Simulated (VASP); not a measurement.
# Li₂HF: band offset of LiF and LiH

Li₂HF, interface, 32 atoms in the cell. PBE, superlattice band alignment; PAW potentials F, H, Li_sv (PBE set).

Materials: LiF, LiH; Interface: (001); Units of each material: 4.

## Input

INCAR.step1:
```
  PREC = Accurate
  ENCUT = 750
  EDIFF = 1E-7
  ISMEAR = 0
  SIGMA = 0.05
  ALGO = Normal
  LREAL = False
  LASPH = True
  NELM = 100
  LWAVE = False
  LCHARG = False
  IBRION = 2
  NSW = 30
  ISIF = 3
  EDIFFG = -0.005
  KPAR = 4
```

INCAR.step2:
```
  PREC = Accurate
  ENCUT = 630
  EDIFF = 1E-6
  ISMEAR = 0
  SIGMA = 0.05
  ALGO = Normal
  LREAL = False
  LASPH = True
  NELM = 100
  LWAVE = False
  LCHARG = False
  LVHAR = True
  KPAR = 4
```

INCAR.step3, as INCAR.step2 but for:
```
- ENCUT = 630
- LVHAR = True
+ ENCUT = 750
+ IBRION = 2
+ NSW = 30
+ ISIF = 3
+ LATTICE_CONSTRAINTS = .FALSE. .FALSE. .TRUE.
+ EDIFFG = -0.01
```

INCAR.step5:
```
  PREC = Accurate
  ENCUT = 630
  EDIFF = 1E-5
  ISMEAR = 0
  SIGMA = 0.05
  ALGO = Normal
  LREAL = False
  LASPH = True
  NELM = 100
  LWAVE = False
  LCHARG = False
  LVHAR = True
  LHFCALC = True
  AEXX = 0.25
  HFSCREEN = 0.2
  GGA = PE
  PRECFOCK = Fast
  KPAR = 4
```

INCAR.step7:
```
  PREC = Accurate
  ENCUT = 630
  EDIFF = 1E-6
  ISMEAR = 0
  SIGMA = 0.05
  ALGO = Normal
  LREAL = False
  LASPH = True
  NELM = 100
  LWAVE = False
  LCHARG = False
  LVHAR = True
  KPAR = 4
  NCORE = 1
  IBRION = 2
  NSW = 25
  ISIF = 2
  EDIFFG = -0.03
```

KPOINTS.step1:
```
k-points
0
Gamma
  10 10 10
```

KPOINTS.step2:
```
k-points
0
Gamma
  7 7 5
```

KPOINTS.step5:
```
k-points
0
Gamma
  6 6 4
```

KPOINTS.step7:
```
k-points
0
Gamma
  7 7 1
```

POSCAR.step1:
```
LiF
1.0
    0.0000000000      2.0140000000      2.0140000000
    2.0140000000      0.0000000000      2.0140000000
    2.0140000000      2.0140000000      0.0000000000
F Li
1 1
Direct
    0.5000000000      0.5000000000      0.5000000000
    0.0000000000      0.0000000000      0.0000000000
```

POSCAR.step2:
```
LiF
1.0
    2.8654805261      0.0000000000      0.0000000000
    0.0000000000      2.8654805261      0.0000000000
    0.0000000000      0.0000000000      4.0524014227
F Li
2 2
Direct
    0.5000000000      0.5000000000      0.0000000000
    0.0000000000      0.0000000000      0.5000000000
    0.0000000000      0.0000000000      0.0000000000
    0.5000000000      0.5000000000      0.5000000000
```

POSCAR.step3:
```
LiH
1.0
    2.8654805261      0.0000000000      0.0000000000
    0.0000000000      2.8654805261      0.0000000000
    0.0000000000      0.0000000000      4.1160272627
H Li
2 2
Direct
    0.5000000000      0.5000000000      0.0000000000
    0.0000000000      0.0000000000      0.5000000000
    0.0000000000      0.0000000000      0.0000000000
    0.5000000000      0.5000000000      0.5000000000
```

POSCAR.step4:
```
LiH
1.0
    2.8654805261      0.0000000000      0.0000000000
    0.0000000000      2.8654805261      0.0000000000
    0.0000000000      0.0000000000      3.9835105620
H Li
2 2
Direct
    0.5000000000      0.5000000000      0.0000000000
    0.0000000000      0.0000000000      0.5000000000
    0.0000000000      0.0000000000      0.0000000000
    0.5000000000      0.5000000000      0.5000000000
```

POSCAR.step7:
```
Li2HF
1.0
    2.8654805261      0.0000000000      0.0000000000
    0.0000000000      2.8654805261      0.0000000000
    0.0000000000      0.0000000000     32.1436479388
F Li H
8 16 8
Direct
    0.5000000000      0.5000000000      0.0000000000
    0.0000000000      0.0000000000      0.0630358050
    0.5000000000      0.5000000000      0.1260716090
    0.0000000000      0.0000000000      0.1891074140
    0.5000000000      0.5000000000      0.2521432180
    0.0000000000      0.0000000000      0.3151790230
    0.5000000000      0.5000000000      0.3782148280
    0.0000000000      0.0000000000      0.4412506320
    0.0000000000      0.0000000000      0.0000000000
    0.5000000000      0.5000000000      0.0630358050
    0.0000000000      0.0000000000      0.1260716090
    0.5000000000      0.5000000000      0.1891074140
    0.0000000000      0.0000000000      0.2521432180
    0.5000000000      0.5000000000      0.3151790230
    0.0000000000      0.0000000000      0.3782148280
    0.5000000000      0.5000000000      0.4412506320
    0.0000000000      0.0000000000      0.5042864370
    0.5000000000      0.5000000000      0.5662506320
    0.0000000000      0.0000000000      0.6282148280
    0.5000000000      0.5000000000      0.6901790230
    0.0000000000      0.0000000000      0.7521432180
    0.5000000000      0.5000000000      0.8141074140
    0.0000000000      0.0000000000      0.8760716090
    0.5000000000      0.5000000000      0.9380358050
    0.5000000000      0.5000000000      0.5042864370
    0.0000000000      0.0000000000      0.5662506320
    0.5000000000      0.5000000000      0.6282148280
    0.0000000000      0.0000000000      0.6901790230
    0.5000000000      0.5000000000      0.7521432180
    0.0000000000      0.0000000000      0.8141074140
    0.5000000000      0.5000000000      0.8760716090
    0.0000000000      0.0000000000      0.9380358050
```

Commands (each step's output is kept before the next begins):
```
cat potpaw_PBE.64/F/POTCAR potpaw_PBE.64/Li_sv/POTCAR > POTCAR
cp INCAR.step1 INCAR
cp KPOINTS.step1 KPOINTS
cp POSCAR.step1 POSCAR
mpirun -np 4 vasp_std > vasp.out
rm WAVECAR CHG
cp INCAR.step2 INCAR
cp KPOINTS.step2 KPOINTS
cp POSCAR.step2 POSCAR
mpirun -np 4 vasp_std > vasp.out
cat potpaw_PBE.64/H/POTCAR potpaw_PBE.64/Li_sv/POTCAR > POTCAR
rm WAVECAR CHG
cp INCAR.step3 INCAR
cp POSCAR.step3 POSCAR
mpirun -np 4 vasp_std > vasp.out
rm WAVECAR CHG
cp INCAR.step2 INCAR
cp POSCAR.step4 POSCAR
mpirun -np 4 vasp_std > vasp.out
cat potpaw_PBE.64/F/POTCAR potpaw_PBE.64/Li_sv/POTCAR > POTCAR
rm WAVECAR CHG
cp INCAR.step5 INCAR
cp KPOINTS.step5 KPOINTS
cp POSCAR.step2 POSCAR
mpirun -np 4 vasp_std > vasp.out
cat potpaw_PBE.64/H/POTCAR potpaw_PBE.64/Li_sv/POTCAR > POTCAR
rm WAVECAR CHG
cp POSCAR.step4 POSCAR
mpirun -np 4 vasp_std > vasp.out
cat potpaw_PBE.64/F/POTCAR potpaw_PBE.64/Li_sv/POTCAR potpaw_PBE.64/H/POTCAR > POTCAR
rm WAVECAR CHG
cp INCAR.step7 INCAR
cp KPOINTS.step7 KPOINTS
cp POSCAR.step7 POSCAR
mpirun -np 4 vasp_std > vasp.out
```

## Result

- Valence offset, second less first (eV): 3.92
- Conduction offset, second less first (eV): -1.99
- Valence offset by core potentials (eV): 3.92
- Valence offset with HSE06 edges (eV): 4.95
- Conduction offset with HSE06 edges (eV): -2.46
- Type: I
- Second's layer height over the first's: 0.983

LiF and LiH:

| Quantity | LiF | LiH |
|---|---|---|
| Gap (eV) | 8.93 | 3.01 |
| Gap under HSE06 (eV) | 11.24 | 3.83 |

Limits: the second material is strained onto the first one's lattice, and spin-orbit coupling is left out.

VASP 6.6.1 took 746 s on 4 cores (Intel Xeon Platinum 8259CL @ 2.50GHz (Skylake/Cascade Lake)), a shared host.
